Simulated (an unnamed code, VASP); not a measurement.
# Cross-check of AlH3 between VASP and the unnamed code, part 2 of 3

Aim: how closely do two programs agree when they are given the same cell, functional and k mesh? The cell is generated by rule, not measured, and may not be a known phase. The cell is taken from a series of runs on this material, whose earlier steps may have relaxed or scaled it; both programs get it as it stands.

VASP 6.6.1 and the unnamed code.

So far: Starting point; the unnamed code: zone-centre phonons, PBEsol.

## 3. VASP: zone-centre phonons, PBEsol

Level of this step: PBEsol; plane waves and PAW (Al, H); invented cell (VASP).

The same cell, functional and mesh now go to VASP, with its own data sets and cutoff.

Lines of VASP's logs that name or quote its potential files are left out.

Input file INCAR:

```
SYSTEM = AlH3
PREC = Accurate
ENCUT = 500
EDIFF = 1E-08
NELM = 120
ISMEAR = 0
SIGMA = 0.01
LREAL = .FALSE.
ALGO = Normal
GGA = PS
NBANDS = 14
LORBIT = 11
LWAVE = .FALSE.
LCHARG = .FALSE.
ISIF = 2
IBRION = 8
LEPSILON = .TRUE.
LASPH = .TRUE.
GGA_COMPAT = .FALSE.
EFERMI = MIDGAP
KPAR = 2
```

Input file POSCAR:

```
AlH3
1.0
   -2.3269265238      2.3269265238      3.4230063558
    2.3269265238     -2.3269265238      3.4230063558
    2.3269265238      2.3269265238     -3.4230063558
Al H
2 6
Direct
    0.0000000000      0.0000000000      0.0000000000
    0.5000000000      0.5000000000      0.0000000000
    0.2500000000      0.2500000000      0.0000000000
    0.7500000000      0.7500000000      0.0000000000
    0.1774392978      0.3225607022      0.5000000000
    0.8225607022      0.6774392978      0.5000000000
    0.6774392978      0.1774392978      0.8548785956
    0.3225607022      0.8225607022      0.1451214044
```

Input file KPOINTS:

```
Automatic mesh
0
Gamma
8 8 8
0 0 0
```

PAW data sets: Al and H (PBE family, release 64).

On the command line:

```
mpirun -np 2 vasp_std
```

Log:

```text
[banner, memory and clock lines left out]
running    2 mpi-ranks, on    1 nodes
 distrk:  each k-point on    1 cores,    2 groups
 distr:  one band on    1 cores,    1 groups

 POSCAR found type information on POSCAR AlH
 POSCAR found :  2 types and       8 ions
|                                                                             |
|               ----> ADVICE to this user running VASP <----                  |
|                                                                             |
|     You enforced a specific xc type in the INCAR file but a different       |
|     [... a line on the potential file left out ...]
|     I HOPE YOU KNOW WHAT YOU ARE DOING!                                     |
|                                                                             |

 LDA part: xc-table for (Slater+PW92), standard interpolation
 POSCAR, INCAR and KPOINTS ok, starting setup
 FFT: planning ... GRIDC
 FFT: planning ... GRID_SOFT
 FFT: planning ... GRID
 WAVECAR not read
 entering main loop
       N       E                     dE             d eps       ncg     rms          rms(c)
DAV:   1     0.747900320424E+00    0.74790E+00   -0.41725E+03  1660   0.628E+02
DAV:   2    -0.277483571378E+02   -0.28496E+02   -0.26668E+02  2112   0.103E+02
DAV:   3    -0.291936329170E+02   -0.14453E+01   -0.14415E+01  2048   0.220E+01
DAV:   4    -0.292078066721E+02   -0.14174E-01   -0.14173E-01  2040   0.253E+00
DAV:   5    -0.292081807998E+02   -0.37413E-03   -0.37413E-03  2206   0.401E-01    0.783E+00
DAV:   6    -0.281527393133E+02    0.10554E+01   -0.53043E-01  1856   0.360E+00    0.412E+00
DAV:   7    -0.277510399532E+02    0.40170E+00   -0.81177E-01  1886   0.473E+00    0.577E-01
DAV:   8    -0.277602954302E+02   -0.92555E-02   -0.21168E-02  1838   0.867E-01    0.223E-01
DAV:   9    -0.277618931739E+02   -0.15977E-02   -0.15716E-03  2092   0.231E-01    0.107E-01
DAV:  10    -0.277621075729E+02   -0.21440E-03   -0.40848E-04  1778   0.102E-01    0.765E-03
DAV:  11    -0.277621169494E+02   -0.93765E-05   -0.21463E-05  2176   0.274E-02    0.812E-03
DAV:  12    -0.277621180652E+02   -0.11158E-05   -0.28151E-06  1868   0.853E-03    0.841E-04
DAV:  13    -0.277621183502E+02   -0.28491E-06   -0.25051E-07  2144   0.266E-03    0.109E-03
DAV:  14    -0.277621183636E+02   -0.13466E-07   -0.19145E-08  1968   0.805E-04    0.467E-04
DAV:  15    -0.277621183687E+02   -0.50555E-08   -0.71930E-10  1360   0.180E-04
   1 F= -.27762118E+02 E0= -.27762118E+02  d E =0.000000E+00
 Linear response reoptimize wavefunctions to high precision
DAV:   1    -0.277621183667E+02    0.19324E-08   -0.72963E-10  1456   0.162E-04
DAV:   2    -0.277621183667E+02    0.11369E-12   -0.12348E-10  1090   0.727E-05
 Linear response G [H, r] |phi>, progress :
  Direction:   1
       N       E                     dE             d eps       ncg     rms
RMM:   1    -0.504024151133E+02   -0.50402E+02   -0.11474E+01  3699   0.375E+01
RMM:   2    -0.445003672833E+02    0.59020E+01   -0.26953E+00  2680   0.100E+01
RMM:   3    -0.445143468708E+02   -0.13980E-01   -0.33102E-02  2812   0.116E+00
RMM:   4    -0.445149110714E+02   -0.56420E-03   -0.12976E-03  2944   0.211E-01
RMM:   5    -0.445149268034E+02   -0.15732E-04   -0.67376E-05  2929   0.470E-02
RMM:   6    -0.445149278515E+02   -0.10481E-05   -0.10129E-05  3054   0.107E-02
RMM:   7    -0.445149279208E+02   -0.69257E-07   -0.67421E-06  3010   0.268E-03
RMM:   8    -0.445149279565E+02   -0.35704E-07   -0.74684E-06  3079   0.717E-04
RMM:   9    -0.445149279425E+02    0.13914E-07   -0.83315E-06  2742   0.260E-04
RMM:  10    -0.445149279444E+02   -0.18214E-08   -0.82570E-06  2152   0.155E-04
RMM:  11    -0.445149279435E+02    0.82196E-09   -0.71889E-06  1722   0.133E-04
RMM:  12    -0.445149277839E+02    0.15966E-06   -0.61000E-06  1568   0.132E-04
RMM:  13    -0.445149277009E+02    0.83033E-07   -0.66912E-06  1347   0.131E-04
RMM:  14    -0.445149276376E+02    0.63225E-07   -0.62253E-06  1213   0.131E-04
 Linear response G [H, r] |phi>, progress :
  Direction:   2
       N       E                     dE             d eps       ncg     rms
RMM:   1    -0.445508059702E+02   -0.44551E+02    0.74731E+01  3771   0.385E+01
RMM:   2    -0.446890930336E+02   -0.13829E+00   -0.30234E+00  2699   0.107E+01
RMM:   3    -0.447231947823E+02   -0.34102E-01   -0.42459E-02  2811   0.123E+00
RMM:   4    -0.447233358346E+02   -0.14105E-03   -0.14276E-03  2940   0.222E-01
RMM:   5    -0.447233486796E+02   -0.12845E-04   -0.67753E-05  2944   0.484E-02
RMM:   6    -0.447233488796E+02   -0.20003E-06    0.93283E-07  3030   0.110E-02
RMM:   7    -0.447233488354E+02    0.44272E-07    0.56435E-06  3012   0.273E-03
RMM:   8    -0.447233488062E+02    0.29130E-07    0.62494E-06  3077   0.748E-04
RMM:   9    -0.447233488169E+02   -0.10636E-07    0.75496E-06  2743   0.289E-04
[...]
RMM:  10    -0.763969221554E+00    0.17377E-05   -0.42885E-09  4649   0.223E-04    0.242E-05
RMM:  11    -0.763969295709E+00   -0.74156E-07   -0.15891E-09  3607   0.496E-05    0.743E-06
 change of polarisation eV/A/(eV/A) component  2 :     0.068     1.376    -0.116
 dielectric tensor                  component  2 :     0.167     4.359    -0.283
 Linear response to external field, progress :
  Direction:   3
       N       E                     dE             d eps       ncg     rms          rms(c)
[...]
RMM:   3    -0.715383377834E-02    0.14634E-03   -0.89713E-05  3573   0.417E-02    0.450E-02
RMM:   4    -0.711033543633E-02    0.43498E-04   -0.59809E-05  3495   0.350E-02    0.810E-03
RMM:   5    -0.708692400180E-02    0.23411E-04   -0.33218E-06  3587   0.112E-02    0.121E-03
RMM:   6    -0.708382317878E-02    0.31008E-05    0.64042E-07  3685   0.203E-03    0.544E-04
RMM:   7    -0.708542621573E-02   -0.16030E-05    0.21726E-07  3567   0.940E-04    0.559E-05
RMM:   8    -0.708537581776E-02    0.50398E-07    0.87274E-08  3798   0.143E-04    0.300E-05
RMM:   9    -0.708535169481E-02    0.24123E-07    0.28048E-08  3744   0.467E-05    0.562E-06
RMM:  10    -0.708534804466E-02    0.36501E-08   -0.81821E-09  3961   0.110E-05    0.245E-06
 first order change of Fermi-energy  -0.50934E-05
 force on displaced ion       1 direction 3 :  -0.000  -0.000 -13.109
 Born effective charge ion    1 direction 3 :   0.000   0.000   2.795
 Linear response progress:
  Degree of freedom:   3/  6
       N       E                     dE             d eps       ncg     rms          rms(c)
RMM:   1    -0.175496242313E-01   -0.17550E-01   -0.11015E-02  7870   0.522E-01
RMM:   2    -0.169173379717E-01    0.63229E-03   -0.34661E-04  6584   0.110E-01    0.960E-02
RMM:   3    -0.172611953798E-01   -0.34386E-03   -0.48035E-05  6911   0.314E-02    0.554E-02
RMM:   4    -0.180005088879E-01   -0.73931E-03   -0.91043E-05  6637   0.392E-02    0.375E-03
RMM:   5    -0.180168737496E-01   -0.16365E-04   -0.13149E-06  7260   0.652E-03    0.651E-04
RMM:   6    -0.180251090502E-01   -0.82353E-05   -0.27177E-08  7538   0.844E-04    0.222E-04
RMM:   7    -0.180254279417E-01   -0.31889E-06   -0.50294E-09  7465   0.337E-04    0.461E-05
RMM:   8    -0.180257704591E-01   -0.34252E-06   -0.72043E-10  7671   0.724E-05    0.178E-05
RMM:   9    -0.180256581426E-01    0.11232E-06    0.21080E-10  7615   0.386E-05    0.363E-06
RMM:  10    -0.180256912947E-01   -0.33152E-07    0.95512E-12  7747   0.103E-05    0.965E-07
RMM:  11    -0.180256847040E-01    0.65907E-08    0.75044E-11  7424   0.468E-06    0.187E-07
 first order change of Fermi-energy   0.57715E-04
 force on displaced ion       3 direction 1 :  -1.154  -0.000   0.000
 Born effective charge ion    3 direction 1 :  -0.572   0.000   0.000
 Linear response progress:
  Degree of freedom:   4/  6
       N       E                     dE             d eps       ncg     rms          rms(c)
RMM:   1    -0.212916256370E-01   -0.21292E-01   -0.12723E-02  4388   0.541E-01
RMM:   2    -0.197942485871E-01    0.14974E-02   -0.50171E-04  3457   0.135E-01    0.169E-01
RMM:   3    -0.199586921781E-01   -0.16444E-03   -0.37343E-04  3354   0.767E-02    0.880E-02
RMM:   4    -0.209168490429E-01   -0.95816E-03   -0.27100E-04  3494   0.655E-02    0.149E-02
RMM:   5    -0.210833269817E-01   -0.16648E-03   -0.79981E-06  3624   0.145E-02    0.271E-03
RMM:   6    -0.211160395479E-01   -0.32713E-04   -0.22721E-07  3833   0.253E-03    0.805E-04
RMM:   7    -0.211105640577E-01    0.54755E-05   -0.12940E-08  3861   0.645E-04    0.346E-04
RMM:   8    -0.211120218746E-01   -0.14578E-05   -0.26992E-10  3927   0.203E-04    0.361E-05
RMM:   9    -0.211120745199E-01   -0.52645E-07    0.76768E-10  3959   0.490E-05    0.141E-05
RMM:  10    -0.211120988974E-01   -0.24377E-07   -0.21131E-10  3933   0.275E-05    0.523E-06
RMM:  11    -0.211120638413E-01    0.35056E-07   -0.16318E-09  4073   0.723E-06    0.187E-06
RMM:  12    -0.211120597572E-01    0.40840E-08   -0.14283E-09  3576   0.458E-06    0.467E-07
 first order change of Fermi-energy  -0.19235E-04
 force on displaced ion       3 direction 3 :   0.000   0.000 -12.066
 Born effective charge ion    3 direction 3 :   0.000   0.000  -1.604
 Linear response progress:
  Degree of freedom:   5/  6
       N       E                     dE             d eps       ncg     rms          rms(c)
RMM:   1    -0.195754657530E-01   -0.19575E-01   -0.14290E-02  8433   0.539E-01
RMM:   2    -0.180985216674E-01    0.14769E-02   -0.54359E-04  6676   0.140E-01    0.132E-01
RMM:   3    -0.183591143901E-01   -0.26059E-03   -0.20369E-04  6915   0.574E-02    0.713E-02
RMM:   4    -0.191282612326E-01   -0.76915E-03   -0.16006E-04  6758   0.510E-02    0.115E-02
RMM:   5    -0.192551387601E-01   -0.12688E-03   -0.52472E-06  7078   0.111E-02    0.204E-03
RMM:   6    -0.192739599596E-01   -0.18821E-04   -0.15117E-07  7418   0.186E-03    0.679E-04
RMM:   7    -0.192741037739E-01   -0.14381E-06   -0.26934E-08  7393   0.558E-04    0.239E-04
RMM:   8    -0.192749403337E-01   -0.83656E-06    0.82678E-09  7525   0.185E-04    0.408E-05
RMM:   9    -0.192749113622E-01    0.28971E-07   -0.14272E-09  7554   0.555E-05    0.135E-05
RMM:  10    -0.192749291989E-01   -0.17837E-07    0.48206E-11  7509   0.278E-05    0.215E-06
RMM:  11    -0.192749191508E-01    0.10048E-07   -0.12595E-10  7869   0.685E-06    0.189E-06
RMM:  12    -0.192749193433E-01   -0.19249E-09   -0.37285E-11  6908   0.413E-06    0.673E-07
 first order change of Fermi-energy   0.15952E+00
 force on displaced ion       5 direction 1 :  -6.834  -4.436  -0.000
 Born effective charge ion    5 direction 1 :  -1.050  -0.423   0.000
 Linear response progress:
  Degree of freedom:   6/  6
       N       E                     dE             d eps       ncg     rms          rms(c)
RMM:   1    -0.174412618069E-01   -0.17441E-01   -0.11219E-02  7975   0.527E-01
RMM:   2    -0.167950580809E-01    0.64620E-03   -0.35282E-04  6622   0.107E-01    0.943E-02
RMM:   3    -0.171299835806E-01   -0.33493E-03   -0.47054E-05  6762   0.323E-02    0.545E-02
RMM:   4    -0.178468267856E-01   -0.71684E-03   -0.85290E-05  6645   0.386E-02    0.387E-03
RMM:   5    -0.178680762586E-01   -0.21249E-04   -0.12206E-06  7262   0.612E-03    0.591E-04
RMM:   6    -0.178741279531E-01   -0.60517E-05   -0.16012E-08  7483   0.765E-04    0.246E-04
RMM:   7    -0.178744923409E-01   -0.36439E-06   -0.28740E-09  7381   0.369E-04    0.535E-05
RMM:   8    -0.178750530202E-01   -0.56068E-06   -0.11748E-09  7578   0.810E-05    0.197E-05
RMM:   9    -0.178748584931E-01    0.19453E-06   -0.61519E-10  7508   0.431E-05    0.406E-06
RMM:  10    -0.178748949165E-01   -0.36423E-07   -0.48859E-10  7732   0.116E-05    0.845E-07
RMM:  11    -0.178748901419E-01    0.47746E-08   -0.41064E-10  7396   0.445E-06    0.217E-07
 first order change of Fermi-energy  -0.22803E-04
 force on displaced ion       5 direction 3 :   0.000  -0.000  -1.235
 Born effective charge ion    5 direction 3 :   0.000  -0.000  -0.595
 Born effective charges drift removed
 Linear response finished
```

(Continued in part 3 of 3.)

[Lines on the potential files, build, host, timing and source positions are cut from VASP's logs without a mark.]

[Logs are printed without paths, hosts, clocks, repeated set-up lines and the standing remarks that a program may print on its own settings, such as how far it seeks lower states.]

[Hosts, paths, dates, database ids (printed as entryN), source tags and the programs' standing remarks are cut or masked in the printed files.]
